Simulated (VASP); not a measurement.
Given:

```yaml
crystal:
  lattice:
    - [1.90659, -3.20613, 0.00000]
    - [1.90659, 3.20613, 0.00000]
    - [0.00000, 0.00000, 6.55738]
  atoms:
    - { symbol: Sn, position: [0.00000, 0.00000, 0.00000] }
    - { symbol: S, position: [0.33333, 0.66667, 0.22530] }
    - { symbol: S, position: [0.66667, 0.33333, 0.77470] }
```

The numbers are results of PBE GGA, VASP's PBE PAW potentials (set 64) (plane waves; VASP 6.6.1), not measurements. Run with 480 eV cut-off, 6×6×4 Γ-centred mesh, Gaussian smearing of 0.050 eV, potentials Sn_d S.

Without a dispersion term in the relaxation, distances and binding between the weakly bound layers, chains or molecules are unreliable, and so is what depends on them.

Task: Give the stress tensor in GPa (positive for a compressed cell).

Result: 
```
-3.21   0.00   0.00
 0.00  -1.18   0.06
 0.00   0.06  -1.01
```
The pressure is its mean diagonal, -1.80 GPa.

The compound is SnS2 in the 1T layered structure. This cell was strained or had an atom moved on purpose.
